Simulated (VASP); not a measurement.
# The defect Mg_Ti in a supercell of Mg2TiO4 (Imma)

How easily does the defect Mg_Ti form in Mg2TiO4 (Imma)? The host is relaxed first, then a supercell is run with and without the defect. The start is a computed cell from the Materials Project.

Program: VASP 6.6.1. Level of theory: PBEsol, no spin polarisation; plane waves and PAW (Mg, Ti, O), in the first sound run; inputs show where later runs differ. Results are calculated unless marked as measured.

### 1. The host crystal

The structure is orthorhombic, space group Imma (No. 74). Conventional cell: a = 6.011 Å, b = 6.031 Å, c = 8.533 Å, α = 90.00°, β = 90.00°, γ = 90.00°. Mg has 4 O at 1.98 to 2.03 Å nearest. Mg has 6 O at 2.07 to 2.13 Å nearest. Ti has 6 O at 1.94 to 2.02 Å nearest. O has 2 Ti at 2.02 Å and 2 Mg at 2.03 to 2.13 Å nearest. Nearest to O lie 1 Ti at 1.94 Å and 3 Mg at 1.98 to 2.07 Å. Farther neighbours and most contacts between anions are not listed.

Structure file:

```xyz
14
Lattice="-3.0054 3.0153 4.2666 3.0054 -3.0153 4.2666 3.0054 3.0153 -4.2666" Properties=species:S:1:pos:R:3 pbc="T T T"
Mg    0.0000    4.5229    1.1591
Mg    1.5027    1.5076    2.1333
Mg   -1.5027    1.5076    2.1333
Mg    3.0054   -1.5076    3.1075
Ti    3.0054    0.0000    0.0000
Ti    0.0000    0.0000    4.2666
O    -1.3473    1.5076    4.2536
O     1.3473    1.5076    4.2536
O     0.0000    0.0905    2.3265
O     0.0000    2.9247    2.3265
O     3.0054    0.0905    1.9400
O     1.6581    1.5076    0.0129
O     3.0054    2.9247    1.9400
O     4.3527    1.5076    0.0129
```

### 2. Relaxing the host crystal

The later steps need the crystal at this functional's own lattice; a raised cutoff keeps the stress reliable while the cell changes.

The input, INCAR:

```
SYSTEM = Mg2TiO4
PREC = Normal
ENCUT = 520
EDIFF = 1E-05
NELM = 120
ISMEAR = 0
SIGMA = 0.05
LREAL = Auto
ALGO = Fast
GGA = PS
NBANDS = 46
LORBIT = 11
LWAVE = .FALSE.
LCHARG = .FALSE.
KPAR = 4
IBRION = 2
NSW = 40
ISIF = 3
EDIFFG = -0.03
POTIM = 0.4
```

The input, POSCAR:

```
Mg2TiO4
1.0
   -3.0053780000      3.0152630000      4.2665670000
    3.0053780000     -3.0152630000      4.2665670000
    3.0053780000      3.0152630000     -4.2665670000
Mg Ti O
4 2 8
Direct
    0.8858320000      0.1358320000      0.7500000000
    0.5000000000      0.5000000000      0.5000000000
    0.5000000000      0.0000000000      0.0000000000
    0.1141680000      0.8641680000      0.2500000000
    0.0000000000      0.5000000000      0.5000000000
    0.5000000000      0.5000000000      0.0000000000
    0.7484840000      0.2743380000      0.0258540000
    0.7484840000      0.7226300000      0.4741460000
    0.2876620000      0.2726480000      0.0150140000
    0.7576340000      0.2726480000      0.4849860000
    0.2423660000      0.7273520000      0.5150140000
    0.2515160000      0.2773700000      0.5258540000
    0.7123380000      0.7273520000      0.9849860000
    0.2515160000      0.7256620000      0.9741460000
```

The input, KPOINTS:

```
Automatic mesh
0
Gamma
4 4 4
0 0 0
```

PAW data sets: Mg, Ti and O (PBE family, release 64).

Started as:

```
mpirun -np 4 vasp_std
```

Log:

```text
[banner, memory and clock lines left out]
running    4 mpi-ranks, on    1 nodes
 distrk:  each k-point on    1 cores,    4 groups
 distr:  one band on    1 cores,    1 groups

 POSCAR found type information on POSCAR MgTiO
 POSCAR found :  3 types and      14 ions
|                                                                             |
|               ----> ADVICE to this user running VASP <----                  |
|                                                                             |
|     You enforced a specific xc type in the INCAR file but a different       |
|     [... a line on the potential file left out ...]
|     I HOPE YOU KNOW WHAT YOU ARE DOING!                                     |
|                                                                             |

 LDA part: xc-table for (Slater+PW92), standard interpolation
 POSCAR, INCAR and KPOINTS ok, starting setup
 FFT: planning ... GRIDC
 FFT: planning ... GRID_SOFT
 FFT: planning ... GRID
 WAVECAR not read
 entering main loop
       N       E                     dE             d eps       ncg     rms          rms(c)
DAV:   1     0.633265395628E+03    0.63327E+03   -0.27377E+04  1656   0.131E+03
DAV:   2    -0.308696474374E+02   -0.66414E+03   -0.61304E+03  2010   0.329E+02
DAV:   3    -0.127021932881E+03   -0.96152E+02   -0.94783E+02  1918   0.143E+02
DAV:   4    -0.129565317254E+03   -0.25434E+01   -0.25318E+01  1964   0.262E+01
DAV:   5    -0.129628200208E+03   -0.62883E-01   -0.62852E-01  1988   0.426E+00    0.423E+01
RMM:   6    -0.106129616344E+03    0.23499E+02   -0.84650E+01  1656   0.371E+01    0.103E+01
RMM:   7    -0.105979887810E+03    0.14973E+00   -0.76065E+00  1657   0.139E+01    0.141E+01
RMM:   8    -0.105693748696E+03    0.28614E+00   -0.25366E+00  1679   0.543E+00    0.643E+00
RMM:   9    -0.105679857788E+03    0.13891E-01   -0.11717E+00  1656   0.547E+00    0.324E+00
RMM:  10    -0.105542167786E+03    0.13769E+00   -0.15852E-01  1659   0.198E+00    0.927E-01
RMM:  11    -0.105557283134E+03   -0.15115E-01   -0.31573E-01  1665   0.189E+00    0.111E+00
RMM:  12    -0.105537310299E+03    0.19973E-01   -0.38719E-02  1656   0.838E-01    0.156E-01
RMM:  13    -0.105538176993E+03   -0.86669E-03   -0.12219E-02  1657   0.419E-01    0.168E-01
RMM:  14    -0.105537880311E+03    0.29668E-03   -0.55711E-04  1660   0.127E-01    0.871E-02
RMM:  15    -0.105537755077E+03    0.12523E-03   -0.50094E-04  1657   0.872E-02    0.603E-03
RMM:  16    -0.105537762132E+03   -0.70551E-05   -0.67519E-05  1447   0.311E-02
   1 F= -.10553776E+03 E0= -.10553776E+03  d E =-.105538E+03
 curvature:   0.00 expect dE= 0.000E+00 dE for cont linesearch  0.000E+00
 trial: gam= 0.00000 g(F)=  0.233E-02 g(S)=  0.158E+00 ort = 0.000E+00 (trialstep = 0.100E+01)
 search vector abs. value=  0.161E+00
 bond charge predicted
       N       E                     dE             d eps       ncg     rms          rms(c)
DAV:   1    -0.106147852740E+03   -0.61010E+00   -0.11301E+01  1876   0.183E+01    0.618E+00
RMM:   2    -0.105718278176E+03    0.42957E+00   -0.28279E+00  1656   0.731E+00    0.453E+00
RMM:   3    -0.105581892308E+03    0.13639E+00   -0.27502E-01  1656   0.258E+00    0.124E+00
RMM:   4    -0.105584084036E+03   -0.21917E-02   -0.79520E-02  1663   0.111E+00    0.682E-01
RMM:   5    -0.105582108988E+03    0.19750E-02   -0.12162E-02  1656   0.579E-01    0.120E-01
RMM:   6    -0.105581939417E+03    0.16957E-03   -0.10985E-03  1675   0.191E-01    0.604E-02
RMM:   7    -0.105581895012E+03    0.44405E-04   -0.72972E-04  1676   0.110E-01    0.258E-02
RMM:   8    -0.105581903685E+03   -0.86730E-05   -0.10031E-04  1617   0.499E-02    0.295E-02
RMM:   9    -0.105581903877E+03   -0.19231E-06   -0.25595E-05  1189   0.216E-02
   2 F= -.10558190E+03 E0= -.10558190E+03  d E =-.441417E-01
[...]
3 F= -.10559354E+03 E0= -.10559354E+03  d E =-.557791E-01
[...]
4 F= -.10560078E+03 E0= -.10560078E+03  d E =-.723597E-02
[...]
5 F= -.10560092E+03 E0= -.10560092E+03  d E =-.737922E-02
 curvature:  -0.59 expect dE=-0.407E-03 dE for cont linesearch -0.669E-06
 trial: gam= 0.04486 g(F)=  0.516E-03 g(S)=  0.178E-03 ort = 0.130E-03 (trialstep = 0.967E+00)
 search vector abs. value=  0.735E-03
 bond charge predicted
       N       E                     dE             d eps       ncg     rms          rms(c)
DAV:   1    -0.105601374592E+03   -0.45088E-03   -0.12369E-01  1656   0.180E+00    0.111E-01
RMM:   2    -0.105601412685E+03   -0.38093E-04   -0.28520E-03  1656   0.290E-01    0.643E-02
RMM:   3    -0.105601399042E+03    0.13642E-04   -0.46397E-04  1656   0.110E-01    0.309E-02
RMM:   4    -0.105601392171E+03    0.68711E-05   -0.73378E-05  1575   0.410E-02
   6 F= -.10560139E+03 E0= -.10560139E+03  d E =-.471678E-03
 trial-energy change:   -0.000472  1 .order   -0.000491   -0.000676   -0.000306
 step:   1.7672(harm=  1.7672)  dis= 0.00303  next Energy=  -105.601539 (dE=-0.618E-03)
 reached required accuracy - stopping structural energy minimisation
```

The job ended after 42 s (4 MPI ranks of Intel Xeon 6975P-C (Granite Rapids), shared host; peak memory 1.1 GiB; 2.7 min of CPU time).

The logs omit lines about the potential files and the build; timing stands in the text.

Parts of OUTCAR (step 2):

```text
ion  position               nearest neighbor table
   1  0.886  0.136  0.750-   9 1.98  10 1.98   8 2.03   7 2.03   3 3.51   3 3.51   2 3.51   2 3.51
                             4 3.58   4 3.58   2 3.62   3 3.62
   2  0.500  0.500  0.500-   9 2.07  13 2.07  11 2.07  10 2.07  12 2.13   8 2.13   3 3.01   3 3.01
                             6 3.01   6 3.01   5 3.01   5 3.01   4 3.51   1 3.51   4 3.51   1 3.51
   3  0.500  0.000  0.000-   9 2.07  13 2.07  11 2.07  10 2.07   7 2.13  14 2.13   2 3.01   2 3.01
                             6 3.01   6 3.01   5 3.01   5 3.01   1 3.51   4 3.51   1 3.51   4 3.51
   4  0.114  0.864  0.250-  13 1.98  11 1.98  12 2.03  14 2.03   3 3.51   3 3.51   2 3.51   2 3.51
                             1 3.58   1 3.58   2 3.62   3 3.62
   5  0.000  0.500  0.500-  10 1.94  11 1.94   7 2.02  14 2.02  12 2.02   8 2.02   2 3.01   3 3.01
                             2 3.01   3 3.01   6 3.02   6 3.02
   6  0.500  0.500  0.000-   9 1.94  13 1.94  12 2.02   8 2.02   7 2.02  14 2.02   2 3.01   3 3.01
                             2 3.01   3 3.01   5 3.02   5 3.02
   7  0.748  0.274  0.026-   5 2.02   6 2.02   1 2.03   3 2.13
   8  0.748  0.723  0.474-   6 2.02   5 2.02   1 2.03   2 2.13
   9  0.288  0.273  0.015-   6 1.94   1 1.98   3 2.07   2 2.07
  10  0.758  0.273  0.485-   5 1.94   1 1.98   3 2.07   2 2.07
  11  0.242  0.727  0.515-   5 1.94   4 1.98   3 2.07   2 2.07
  12  0.252  0.277  0.526-   6 2.02   5 2.02   4 2.03   2 2.13
  13  0.712  0.727  0.985-   6 1.94   4 1.98   2 2.07   3 2.07
  14  0.252  0.726  0.974-   5 2.02   6 2.02   4 2.03   3 2.13

  LATTYP: Found a body centered orthorhombic cell.
 ALAT       =     6.0107560000
 B/A-ratio  =     1.0032891037
 C/A-ratio  =     1.4196440514

 Subroutine GETGRP returns: Found  8 space group operations
 (whereof  4 operations were pure point group operations)

The static configuration has the point symmetry C_2h.
 The point group associated with its full space group is D_2h.

 Found     18 irreducible k-points:

   k-points           NKPTS =     18   k-points in BZ     NKDIM =     18   number of bands    NBANDS=     46

   dimension x,y,z NGX =    36 NGY =   36 NGZ =   36
   dimension x,y,z NGXF=    72 NGYF=   72 NGZF=   72

   ENCUT  =  520.0 eV  38.22 Ry    6.18 a.u.  11.21 11.21 11.21*2*pi/ulx,y,z

   NELECT =      64.0000    total number of electrons

 k-points in reciprocal lattice and weights: Automatic mesh
   0.00000000  0.00000000  0.00000000       0.016
   0.25000000  0.00000000  0.00000000       0.062
   0.50000000  0.00000000  0.00000000       0.031
  -0.00000000  0.25000000  0.00000000       0.062
   0.25000000  0.25000000  0.00000000       0.125
   0.50000000  0.25000000  0.00000000       0.125
  -0.25000000  0.25000000  0.00000000       0.062
  -0.00000000  0.50000000  0.00000000       0.031
   0.25000000  0.50000000  0.00000000       0.125
[...]
-0.25000000 -0.25000000  0.25000000       0.031
   0.50000000  0.50000000  0.50000000       0.016

 average (electrostatic) potential at core
       1 -36.3261       2 -35.7933       3 -35.7933       4 -36.3261       5 -27.3240
       6 -27.3240       7 -71.7440       8 -71.7440       9 -71.0807      10 -71.0807
      11 -71.0807      12 -71.7440      13 -71.0807      14 -71.7440

 E-fermi :   1.7385

 k-point     1 :       0.0000    0.0000    0.0000
  band No.  band energies     occupation
    ...
     28       0.8875      2.00000
     29       1.1574      2.00000
     30       1.4602      2.00000
     31       1.5161      2.00000
     32       1.5165      2.00000
     33       4.0054      0.00000
     34       4.7321      0.00000
     35       4.7369      0.00000
     36       5.1459      0.00000
     37       5.2446      0.00000
    ...

 k-point     2 :       0.2500    0.0000    0.0000
  band No.  band energies     occupation
    ...
     28       0.9448      2.00000
     29       1.0623      2.00000
     30       1.0631      2.00000
     31       1.4699      2.00000
     32       1.4911      2.00000
     33       4.3021      0.00000
     34       4.8280      0.00000
     35       4.8847      0.00000
     36       5.0950      0.00000
     37       5.1714      0.00000
    ...

 k-point     3 :       0.5000    0.0000    0.0000
  band No.  band energies     occupation
    ...
     28       0.9386      2.00000
     29       1.0314      2.00000
     30       1.3170      2.00000
     31       1.3454      2.00000
     32       1.3720      2.00000
     33       4.7534      0.00000
     34       4.7955      0.00000
     35       5.0318      0.00000
     36       5.0381      0.00000
     37       5.1163      0.00000
    ...

  Total       -0.0560988      0.1065597      0.0603248      0.0000000     -0.0000000      0.0000000
  in kB       -0.5985360      1.1369207      0.6436256      0.0000000     -0.0000000      0.0000000
  external PRESSURE =       0.3940034 kB  Pullay stress =       0.0000000 kB

  energy-cutoff  :      520.00
  volume of cell :      150.17
      direct lattice vectors                 reciprocal lattice vectors
    -2.971543429  2.982342115  4.236175854     0.000000000  0.167653469  0.118030983
     2.971543429 -2.982342115  4.236175854     0.168262727  0.000000000  0.118030983
     2.971543429  2.982342115 -4.236175854     0.168262727  0.167653469  0.000000000

 POSITION                                       TOTAL-FORCE (eV/Angst)
 -----------------------------------------------------------------------------------
      0.00000      4.47351      1.15238         0.000000      0.000000      0.003008
      1.48577      1.49117      2.11809         0.000000     -0.000000      0.000000
     -1.48577      1.49117      2.11809        -0.000000     -0.000000      0.000000
      2.97154     -1.49117      3.08379        -0.000000     -0.000000     -0.003008
      2.97154      0.00000      0.00000         0.000000     -0.000000      0.000000
      0.00000      0.00000      4.23618         0.000000     -0.000000      0.000000
     -1.33919      1.49117      4.22103        -0.015106     -0.000000     -0.025657
      1.33919      1.49117      4.22103         0.015106     -0.000000     -0.025657
      0.00000      0.09116      2.30383         0.000000     -0.005153      0.011708
     -0.00000      2.89118      2.30383         0.000000      0.005153      0.011708
      2.97154      0.09116      1.93234         0.000000     -0.005153     -0.011708
      1.63235      1.49117      0.01514        -0.015106      0.000000      0.025657
      2.97154      2.89118      1.93234        -0.000000      0.005153     -0.011708
      4.31074      1.49117      0.01514         0.015106     -0.000000      0.025657
 -----------------------------------------------------------------------------------
    total drift:                               -0.000000     -0.000000      0.000000

  FREE ENERGIE OF THE ION-ELECTRON SYSTEM (eV)
  ---------------------------------------------------
  free  energy   TOTEN  =      -105.6013921714 eV

  energy  without entropy=     -105.6013921714  energy(sigma->0) =     -105.60139217

 reached required accuracy - stopping structural energy minimisation

 total charge
# of ion       s       p       d       tot
------------------------------------------
    1        0.155   0.174   0.073   0.402
    2        0.148   0.185   0.086   0.418
    3        0.148   0.185   0.086   0.418
    4        0.155   0.174   0.073   0.402
    5        0.566   1.107   2.616   4.290
    6        0.566   1.107   2.616   4.290
    7        1.555   3.492   0.000   5.047
    8        1.555   3.492   0.000   5.047
    9        1.552   3.518   0.000   5.070
   10        1.552   3.518   0.000   5.070
   11        1.552   3.518   0.000   5.070
   12        1.555   3.492   0.000   5.047
   13        1.552   3.518   0.000   5.070
   14        1.555   3.492   0.000   5.047
--------------------------------------------------
tot         14.168  30.970   5.549  50.688

[... 3 further parts left out ...]
```

This run has no spin polarisation, so a moment on Ti, if there is one, isn't seen. The gap is read on the k-mesh alone, so it is an upper bound where the band edges lie off the mesh. LASPH is off, so gradient terms of the non-spherical density inside the spheres are left out; for open d or f shells this can shift gaps and moments. The PAW data sets were made with PBE, which is usual practice but a small mismatch for other functionals. The data set Ti keeps the semicore shell frozen, which is cheaper and a little less accurate. The run keeps the 8 symmetry operations of its start, so it cannot find a distortion of lower symmetry.

Relaxation path:

```tsv
step	energy less that of the first step (eV)	largest force (eV/Å)	pressure (GPa)	volume (Å³)
1	0.0000	0.0962	-4.51	154.65
2	-0.0441	0.3335	2.01	149.15
3	-0.0558	0.1980	-0.10	150.84
4	-0.0630	0.0639	-0.02	150.31
5	-0.0632	0.0492	-0.03	150.23
6	-0.0636	0.0298	0.04	150.17
```

```tsv
conventional cell, symmetrised	before	after	change
a (Å)	6.011	5.943	-1.1 %
b (Å)	6.031	5.965	-1.1 %
c (Å)	8.533	8.472	-0.7 %
volume (Å³/atom)	11.05	10.73	-2.9 %
```

The relaxed structure:

```cif
data_structure
_symmetry_space_group_name_H-M 'P 1'
_symmetry_Int_Tables_number 1
_cell_length_a 5.9724
_cell_length_b 5.9724
_cell_length_c 5.9724
_cell_angle_alpha 120.325
_cell_angle_beta 120.086
_cell_angle_gamma 89.645
_cell_volume 150.17
loop_
_atom_site_label
_atom_site_type_symbol
_atom_site_fract_x
_atom_site_fract_y
_atom_site_fract_z
_atom_site_occupancy
Mg1 Mg 0.88602 0.13602 0.75000 1
Mg2 Mg 0.50000 0.50000 0.50000 1
Mg3 Mg 0.50000 0.00000 0.00000 1
Mg4 Mg 0.11398 0.86398 0.25000 1
Ti5 Ti 0.00000 0.50000 0.50000 1
Ti6 Ti 0.50000 0.50000 0.00000 1
O7 O 0.74821 0.27288 0.02466 1
O8 O 0.74821 0.72355 0.47534 1
O9 O 0.28721 0.27192 0.01528 1
O10 O 0.75664 0.27192 0.48472 1
O11 O 0.24336 0.72808 0.51528 1
O12 O 0.25179 0.27645 0.52466 1
O13 O 0.71279 0.72808 0.98472 1
O14 O 0.25179 0.72712 0.97534 1
```

This step gave:

* electronic cycles: 47
* electrons: 64
* free energy (TOTEN): -105.6014 eV
* Fermi energy: 1.738 eV
* labelled metallic, from the levels on this mesh: no
* gap on the k-mesh: 2.489 eV
* least direct gap on the k-mesh: 2.489 eV

The run ended after 6 ionic steps, 0.064 eV below its first step, once forces and stress met EDIFFG = -0.03.

(Continued in part 2 of 9.)

[Lines on the potential files, build, host, timing and source positions are cut from VASP's logs without a mark.]

[Logs are printed without paths, hosts, clocks, repeated set-up lines and the standing remarks that a program may print on its own settings, such as how far it seeks lower states.]

[Hosts, paths, dates, database ids (printed as entryN), source tags and the programs' standing remarks are cut or masked in the printed files.]

[In band tables of VASP the shares of atoms and orbitals are scaled to a sum of 1 inside the atoms' spheres.]

[Runs that stopped without an error message from VASP are left out.]
